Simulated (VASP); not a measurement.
# Adsorption of H2S on Si(100), buckled dimers, part 3 of 10

Does H2S stick to Si(100), buckled dimers, and does it stay whole? The molecule starts over a lower dimer atom site, upright.

VASP 6.6.1, plane waves and PAW; the level of theory is named at each step.

So far. Step 2 (Surface relaxation): The run ended after 20 ionic steps, 1.100 eV below its first step, once the forces on the free atoms met EDIFFG = -0.03.

### Step 3. Vacuum level and density of states (continued)

Level of this step: PBE with D3(BJ); plane waves and PAW (Si, H) (VASP).

Density of states in the PAW spheres, an atom over height of the layer and energy from the Fermi level.

Values in states/eV, 22 rows by 10 columns, each cell a mean:
```
0.000 0.000 0.003 0.006 0.002 0.012 0.002 0.012 0.070 0.019
0.001 0.008 0.014 0.038 0.011 0.079 0.007 0.051 0.097 0.205
0.008 0.069 0.060 0.158 0.063 0.195 0.050 0.128 0.222 0.438
0.027 0.086 0.142 0.124 0.079 0.082 0.071 0.127 0.129 0.173
0.050 0.132 0.177 0.226 0.246 0.174 0.263 0.206 0.247 0.272
0.104 0.258 0.227 0.252 0.222 0.237 0.268 0.293 0.258 0.235
0.112 0.362 0.332 0.202 0.256 0.264 0.258 0.288 0.186 0.252
0.152 0.346 0.345 0.313 0.373 0.255 0.273 0.238 0.174 0.214
0.084 0.251 0.263 0.222 0.283 0.189 0.254 0.175 0.180 0.122
0.065 0.201 0.265 0.252 0.234 0.197 0.212 0.196 0.186 0.144
0.056 0.161 0.192 0.231 0.194 0.247 0.214 0.195 0.172 0.133
0.110 0.234 0.150 0.150 0.127 0.163 0.173 0.159 0.119 0.090
0.122 0.191 0.077 0.040 0.031 0.064 0.059 0.065 0.065 0.065
0.082 0.096 0.049 0.075 0.086 0.100 0.108 0.144 0.183 0.160
0.083 0.089 0.041 0.132 0.051 0.126 0.053 0.092 0.115 0.095
0.044 0.063 0.119 0.111 0.161 0.082 0.113 0.153 0.141 0.121
0.027 0.068 0.178 0.154 0.208 0.092 0.131 0.106 0.158 0.155
0.042 0.133 0.223 0.216 0.145 0.257 0.155 0.197 0.137 0.108
0.050 0.149 0.196 0.141 0.152 0.163 0.162 0.074 0.061 0.078
0.039 0.091 0.110 0.051 0.053 0.095 0.183 0.068 0.103 0.155
0.017 0.060 0.092 0.054 0.093 0.045 0.059 0.075 0.050 0.056
0.039 0.209 0.047 0.082 0.148 0.191 0.105 0.107 0.192 0.163
```
Columns: height of the layer (Å) from 7.5 to 15.4 (not evenly spaced); rows upwards: energy from the Fermi level (eV) from -7.9 to 0.5.

Force (size) by element, in eV/Å:

| element | atoms | mean | spread (r.m.s.) | least | largest |
| --- | --- | --- | --- | --- | --- |
| Si | 24 | 0.142 | 0.194 | 0.003 | 0.554 |
| H | 8 | 0.322 | 0.019 | 0.303 | 0.341 |

The atoms with the largest values:

| atom | x, y, z (Å) | force (eV/Å) |
| --- | --- | --- |
| Si8 | 5.78, 3.85, 9.87 | 0.000, 0.456, -0.314 |
| Si5 | 1.93, 0.00, 9.87 | 0.000, -0.456, -0.314 |
| Si7 | 1.93, 3.85, 9.87 | 0.000, 0.307, -0.299 |
| Si6 | 5.78, 0.00, 9.87 | 0.000, -0.307, -0.299 |
| H25 | 0.00, 1.10, 7.50 | 0.005, 0.129, 0.316 |
| H27 | 3.85, 1.10, 7.50 | -0.005, 0.129, 0.316 |
| H32 | 3.85, 2.75, 7.50 | 0.005, -0.129, 0.316 |
| H30 | 0.00, 2.75, 7.50 | -0.005, -0.129, 0.316 |

ELF in the cb plane at fractional x = 0.000, with atoms of Si and H within 0.2 Å of it. It is the smooth field of the valence electrons, not physical close to the nuclei.

Ten even steps from '0' (0.00) to '9' (1.00), each cell a mean:
```
00000000000000000025777314641000012577534653
00000000000000011379999744431000124789876532
00000000000000022599999853210001245799986421
00000000000000010268999731000002453478864200
00000000000000000012443100000013552136642000
00000000000000000013454200000013552136652000
00000000000000000269999731100002453579874200
00000000000000022599999853310001235799986421
00000000000000011369999734531000124789875542
00000000000000000025676214641000002577534653
00000000000000000013554114652000012564114653
00000000000000000147899624541000125787424653
00000000000000031489999854320001246898644431
00000000000000011489999852100012445898743210
00000000000000000136776410000024532477521000
00000000000000000002332100000025631146410000
00000000000000000146787420000024532477521000
00000000000000001489999852100012445898743210
00000000000000031489999854420001246898644532
00000000000000000147898524541000124787324653
00000000000000000012454114652000012564114653
```
Columns run along c (16.0 Å, from fractional 0.00 to 0.62 of the cell), rows up along b (7.7 Å). Atoms in or near the plane, at fractional coordinates: Si at (0.33, 0.00), Si at (0.33, 0.50), Si at (0.48, 0.25), Si at (0.49, 0.75), Si at (0.54, 0.01), Si at (0.54, 0.49), H at (0.29, 0.14), H at (0.29, 0.86), H at (0.29, 0.64), H at (0.29, 0.36).

Valence density in the cb plane at fractional x = 0.000, with atoms of Si and H within 0.2 Å of it. It is the smooth field of the valence electrons, not physical close to the nuclei.

Ten steps, logarithmic in the rise over the least value, from '0' (-0.1 e/Å³) to '9' (1.4 e/Å³), each cell a mean:
```
44444444444444444456787567765544455677667655
44444444444444444456898776655445556778776654
44444444444444444457998766555455567788766544
44444444444444444456887655544555677777765444
44444444444444444455666554444556775467655444
44444444444444444455666554444556775467655444
44444444444444444456887655544555677777765444
44444444444444444457998766555455567788766544
44444444444444444456898776655445556778776654
44444444444444444456787567765544455677667655
44444444444444444455777257765544455676357765
44444444444444444456788767665545556777667765
44444444444444444457998776655555567788777655
44444444444444444457998765555556677887766555
44444444444444444456776555444556766777655554
44444444444444444455666554444556760577655544
44444444444444444456776655444556766777665554
44444444444444444457998765555556677787766555
44444444444444444457998776655555567788777655
44444444444444444456788767665545556777667765
44444444444444444455676157765544455676257765
```
Columns run along c (16.0 Å, from fractional 0.00 to 0.62 of the cell), rows up along b (7.7 Å). Atoms in or near the plane, at fractional coordinates: Si at (0.33, 0.00), Si at (0.33, 0.50), Si at (0.48, 0.25), Si at (0.49, 0.75), Si at (0.54, 0.01), Si at (0.54, 0.49), H at (0.29, 0.14), H at (0.29, 0.86), H at (0.29, 0.64), H at (0.29, 0.36).

Electrostatic potential energy in the cb plane at fractional x = 0.000, with atoms of Si and H within 0.2 Å of it. With pseudopotentials it is smooth inside the atoms' cores, unlike the true potential.

Ten even steps from '0' (-75 eV) to '9' (3 eV), each cell a mean:
```
99999999999999999999972005899999999973015899
99999999999999999999886457999999999987668999
99999999999999999999778889999999988788889999
99999999999999999999779999999999973258999999
99999999999999999999999999999999840016999999
99999999999999999999999999999999840016999999
99999999999999999999779999999999973258999999
99999999999999999999768889999999988888889999
99999999999999999999886457999999999987568999
99999999999999999999971005899999999973015899
99999999999999999999971004899999999971004899
99999999999999999999984126899999999973015899
99999999999999999999778778999999998887568999
99999999999999999999679999999999875688889999
99999999999999999999889999999999720168999999
99999999999999999999999999999998600048999999
99999999999999999999889999999999720168999999
99999999999999999999778999999999875688889999
99999999999999999999777778999999998887568999
99999999999999999999984126899999999973015899
99999999999999999999971004899999999971003899
```
Columns run along c (16.0 Å, from fractional 0.00 to 0.62 of the cell; values clipped at the 3rd and 97th percentile), rows up along b (7.7 Å). Atoms in or near the plane, at fractional coordinates: Si at (0.33, 0.00), Si at (0.33, 0.50), Si at (0.48, 0.25), Si at (0.49, 0.75), Si at (0.54, 0.01), Si at (0.54, 0.49), H at (0.29, 0.14), H at (0.29, 0.86), H at (0.29, 0.64), H at (0.29, 0.36).

The map of layer states is cut here 0.5 eV above the Fermi level, so it leaves out the states above that.

The vacuum level lies 5.14 eV above the highest filled level at the upper face; the two faces differ by 0.09 eV, the step that the slab's dipole of 0.028 e·Å makes.

VASP counts the dipole in electrons times Å, so a positive number points the physical dipole along −c.

The program found no field-free point at its default tolerance, but its printed level agrees with the flat part of the planar average.

### Step 4. The free molecule

This step: PBE with D3(BJ); plane waves and PAW (H, S) (VASP 6.6.1).

System of this step: H2S. The cell holds 3 atoms: 2 H and 1 S. Its edges and angles: a = 11.000 Å, b = 13.500 Å, c = 13.000 Å, α = 90.0°, β = 90.0°, γ = 90.0°. Vacuum lies along a, b and c.

The adsorption energy needs the molecule on its own, relaxed in a large box with the same cutoff and functional.

File INCAR:

```
SYSTEM = H2S
PREC = Normal
ENCUT = 300
EDIFF = 1E-05
NELM = 120
ISMEAR = 0
SIGMA = 0.01
LREAL = Auto
ALGO = Fast
GGA = PE
IVDW = 12
NBANDS = 10
LORBIT = 11
LWAVE = .FALSE.
LCHARG = .FALSE.
NCORE = 8
LASPH = .TRUE.
IBRION = 2
NSW = 40
ISIF = 2
EDIFFG = -0.03
POTIM = 0.4
MAXMIX = 40
ISYM = 0
```

File POSCAR:

```
H2S
1.0
   11.0000000000      0.0000000000      0.0000000000
    0.0000000000     13.5000000000      0.0000000000
    0.0000000000      0.0000000000     13.0000000000
H S
2 1
Direct
    0.5000000000      0.5721680700      0.5353545300
    0.5000000000      0.4278319300      0.5353545300
    0.5000000000      0.5000000000      0.4646454700
```

File KPOINTS:

```
Automatic mesh
0
Gamma
1 1 1
0 0 0
```

The projector-augmented-wave data sets are H and S (PBE family, release 64).

Started as:

```console
mpirun -np 8 vasp_gam
```

The log of the run:

```text
[banner, memory and clock lines left out]
running    8 mpi-ranks, on    1 nodes
 distrk:  each k-point on    8 cores,    1 groups
 distr:  one band on    8 cores,    1 groups

 POSCAR found type information on POSCAR H S
 POSCAR found :  2 types and       3 ions
 [... a notice as in an earlier step ...]

|                                                                             |
|               ----> ADVICE to this user running VASP <----                  |
|                                                                             |
|     You have a (more or less) 'small supercell' and for smaller cells       |
|     it is recommended to use the reciprocal-space projection scheme!        |
|     The real-space optimization is not efficient for small cells and it     |
|     is also less accurate ...                                               |
|     Therefore, set LREAL=.FALSE. in the INCAR file.                         |
|                                                                             |

 LDA part: xc-table for (Slater+PW92), standard interpolation
 POSCAR, INCAR and KPOINTS ok, starting setup
 FFT: planning ... GRIDC
 FFT: planning ... GRID_SOFT
 FFT: planning ... GRID
 WAVECAR not read
 entering main loop
       N       E                     dE             d eps       ncg     rms          rms(c)
DAV:   1     0.493444241146E+02    0.49344E+02   -0.13439E+03    28   0.238E+02
DAV:   2     0.793159956456E+01   -0.41413E+02   -0.41126E+02    30   0.626E+01
DAV:   3    -0.104656750973E+02   -0.18397E+02   -0.18371E+02    32   0.431E+01
DAV:   4    -0.116947925971E+02   -0.12291E+01   -0.12291E+01    32   0.105E+01
DAV:   5    -0.117005542896E+02   -0.57617E-02   -0.57617E-02    32   0.739E-01    0.107E+01
RMM:   6    -0.113124873333E+02    0.38807E+00   -0.38055E-01    20   0.270E+00    0.670E+00
RMM:   7    -0.111723944708E+02    0.14009E+00   -0.84431E-01    20   0.395E+00    0.811E-01
RMM:   8    -0.111566540341E+02    0.15740E-01   -0.11373E-01    20   0.174E+00    0.218E-01
RMM:   9    -0.111570005247E+02   -0.34649E-03   -0.59153E-03    20   0.516E-01    0.115E-01
RMM:  10    -0.111600389103E+02   -0.30384E-02   -0.42809E-03    20   0.303E-01    0.958E-02
RMM:  11    -0.111622132690E+02   -0.21744E-02   -0.19888E-03    20   0.201E-01    0.607E-02
RMM:  12    -0.111646722081E+02   -0.24589E-02   -0.70277E-04    20   0.120E-01    0.309E-02
RMM:  13    -0.111663319652E+02   -0.16598E-02   -0.11832E-03    20   0.120E-01    0.457E-02
RMM:  14    -0.111675604581E+02   -0.12285E-02   -0.36169E-04    20   0.759E-02    0.126E-02
RMM:  15    -0.111678967582E+02   -0.33630E-03   -0.12461E-04    20   0.429E-02    0.103E-02
RMM:  16    -0.111682612662E+02   -0.36451E-03   -0.73379E-05    19   0.310E-02    0.661E-03
RMM:  17    -0.111683040124E+02   -0.42746E-04   -0.33924E-05    18   0.150E-02    0.307E-03
RMM:  18    -0.111683395463E+02   -0.35534E-04   -0.19571E-06    16   0.674E-03    0.483E-03
RMM:  19    -0.111683696484E+02   -0.30102E-04   -0.24739E-06    16   0.630E-03    0.290E-03
RMM:  20    -0.111683768363E+02   -0.71879E-05   -0.51773E-07    14   0.401E-03
   1 F= -.11190349E+02 E0= -.11190349E+02  d E =-.111903E+02
 curvature:   0.00 expect dE= 0.000E+00 dE for cont linesearch  0.000E+00
 trial: gam= 0.00000 g(F)=  0.233E-01 g(S)=  0.000E+00 ort = 0.000E+00 (trialstep = 0.100E+01)
 search vector abs. value=  0.233E-01
 bond charge predicted
       N       E                     dE             d eps       ncg     rms          rms(c)
DAV:   1    -0.111674381255E+02    0.93152E-03   -0.90126E-01    22   0.526E+00    0.108E+00
RMM:   2    -0.111661651577E+02    0.12730E-02   -0.30931E-02    20   0.121E+00    0.543E-01
RMM:   3    -0.111682014284E+02   -0.20363E-02   -0.10650E-02    20   0.609E-01    0.150E-01
RMM:   4    -0.111689865552E+02   -0.78513E-03   -0.13521E-03    20   0.252E-01    0.152E-01
RMM:   5    -0.111689779212E+02    0.86340E-05   -0.87266E-04    20   0.155E-01    0.416E-02
RMM:   6    -0.111690739404E+02   -0.96019E-04   -0.16325E-04    20   0.803E-02    0.172E-02
RMM:   7    -0.111690845437E+02   -0.10603E-04   -0.20149E-05    17   0.336E-02    0.899E-03
RMM:   8    -0.111691069056E+02   -0.22362E-04   -0.10158E-05    17   0.200E-02    0.646E-03
RMM:   9    -0.111691112185E+02   -0.43129E-05   -0.38515E-06    16   0.117E-02
   2 F= -.11191077E+02 E0= -.11191077E+02  d E =-.728171E-03
[...]
3 F= -.11196251E+02 E0= -.11196251E+02  d E =-.590183E-02
[...]
4 F= -.11196250E+02 E0= -.11196250E+02  d E =-.590083E-02
[...]
5 F= -.11196472E+02 E0= -.11196472E+02  d E =-.222046E-03
 ZBRENT: can't locate minimum, use default step
 trial-energy change:   -0.000222  1 .order   -0.000224   -0.000256   -0.000192
 step:   3.6169(harm=  3.6232)  dis= 0.00769  next Energy=   -11.196763 (dE=-0.513E-03)
 bond charge predicted
       N       E                     dE             d eps       ncg     rms          rms(c)
DAV:   1    -0.111747625436E+02   -0.26397E-03   -0.26316E-02    24   0.113E+00    0.518E-02
RMM:   2    -0.111747343310E+02    0.28213E-04   -0.36543E-04    20   0.141E-01    0.376E-02
RMM:   3    -0.111747500578E+02   -0.15727E-04   -0.16038E-04    20   0.748E-02    0.196E-02
RMM:   4    -0.111747581186E+02   -0.80608E-05   -0.19674E-05    17   0.342E-02
   6 F= -.11196732E+02 E0= -.11196732E+02  d E =-.482445E-03
 curvature:  -1.87 expect dE=-0.667E-04 dE for cont linesearch -0.327E-05
 trial: gam= 0.11036 g(F)=  0.358E-04 g(S)=  0.000E+00 ort =-0.226E-04 (trialstep = 0.145E+01)
 search vector abs. value=  0.343E-04
 reached required accuracy - stopping structural energy minimisation
```

Run time: 7.4 s. Hardware: 8 MPI ranks of Intel Xeon 6975P-C (Granite Rapids), shared host; peak memory 1.2 GiB; 44 s of CPU time.

OUTCAR, selected parts (step 4):

```text
 Found      1 irreducible k-points:

   k-points           NKPTS =      1   k-points in BZ     NKDIM =      1   number of bands    NBANDS=     10

   dimension x,y,z NGX =    48 NGY =   60 NGZ =   56
   dimension x,y,z NGXF=    96 NGYF=  120 NGZF=  112

   ENCUT  =  300.0 eV  22.05 Ry    4.70 a.u.  15.53 19.07 18.36*2*pi/ulx,y,z

   NELECT =       8.0000    total number of electrons

 Edisp (eV)   -0.02197

 E-fermi :  -6.1187

 k-point     1 :       0.0000    0.0000    0.0000
  band No.  band energies     occupation
      1     -18.3684      2.00000
      2     -10.7736      2.00000
      3      -8.9821      2.00000
      4      -6.1670      2.00000
      5      -0.8188      0.00000
      6      -0.5548      0.00000
      7       0.3046      0.00000
      8       0.5339      0.00000
      9       0.6251      0.00000
    ...

 Edisp (eV)   -0.02197

  Total      -0.41133    -0.38369    -0.39976     0.00000     0.00004    -0.00000
  in kB      -0.34137    -0.31843    -0.33177     0.00000     0.00003    -0.00000
  external pressure =       -0.33 kB  Pullay stress =        0.00 kB

  energy-cutoff  :      300.00
  volume of cell :     1930.50
      direct lattice vectors                 reciprocal lattice vectors
    11.000000000  0.000000000  0.000000000     0.090909091  0.000000000  0.000000000
     0.000000000 13.500000000  0.000000000     0.000000000  0.074074074  0.000000000
     0.000000000  0.000000000 13.000000000     0.000000000  0.000000000  0.076923077

 POSITION                                       TOTAL-FORCE (eV/Angst)
 -----------------------------------------------------------------------------------
      5.50000      7.72034      6.96781        -0.000003     -0.005031     -0.012062
      5.50000      5.77966      6.96781        -0.000003      0.005069     -0.012098
      5.50000      6.75000      6.02399         0.000006     -0.000038      0.024160
 -----------------------------------------------------------------------------------
    total drift:                                0.000011     -0.000004      0.009102

  FREE ENERGIE OF THE ION-ELECTRON SYSTEM (eV)
  ---------------------------------------------------
  free  energy   TOTEN  =       -11.1967324169 eV

  energy  without entropy=      -11.1967324169  energy(sigma->0) =      -11.19673242

 total charge
# of ion       s       p       d       tot
------------------------------------------
    1        0.561   0.032   0.000   0.593
    2        0.561   0.032   0.000   0.593
    3        1.335   2.442   0.000   3.777
--------------------------------------------------
tot          2.457   2.506   0.000   4.963

[... 1 part as in an earlier step ...]

[... 3 further parts left out ...]
```

The steps of the relaxation:

| step | energy less that of the first step (eV) | largest force (eV/Å) |
| --- | --- | --- |
| 1 | 0.0000 | 0.5968 |
| 2 | -0.0007 | 0.4919 |
| 3 | -0.0059 | 0.0572 |
| 4 | -0.0059 | 0.0609 |
| 5 | -0.0061 | 0.0470 |
| 6 | -0.0064 | 0.0242 |

The atoms that moved most (Å):

| atom | dx | dy | dz | length |
| --- | --- | --- | --- | --- |
| S3 | 0.000 | 0.000 | -0.016 | 0.016 |
| H2 | 0.000 | 0.004 | 0.008 | 0.009 |
| H1 | 0.000 | -0.004 | 0.008 | 0.009 |

The relaxed structure:

```xyz
3
Lattice="11.0000 0.0000 0.0000 0.0000 13.5000 0.0000 0.0000 0.0000 13.0000" Properties=species:S:1:pos:R:3
H     5.5000    7.7203    6.9678
H     5.5000    5.7797    6.9678
S     5.5000    6.7500    6.0240
```

This step gave:

```yaml
electronic_cycles: 46
electrons: 8
free_energy_toten: -11.20 eV
gap_between_the_highest_filled_and_lowest_empty_level: 5.348 eV
```

The run ended after 6 ionic steps, 0.006 eV below its first step, once the forces on the free atoms met EDIFFG = -0.03.

Energy at zero smearing: -11.19673 eV.

(Part 3 of 10 ends here.)

[Lines on the potential files, build, host, timing and source positions are cut from VASP's logs without a mark.]

[Logs are printed without paths, hosts, clocks, repeated set-up lines and the standing remarks that a program may print on its own settings, such as how far it seeks lower states.]

[Hosts, paths, dates, database ids (printed as entryN), source tags and the programs' standing remarks are cut or masked in the printed files.]

[Runs that stopped without an error message from VASP are left out.]

[In band tables of VASP the shares of atoms and orbitals are scaled to a sum of 1 inside the atoms' spheres.]
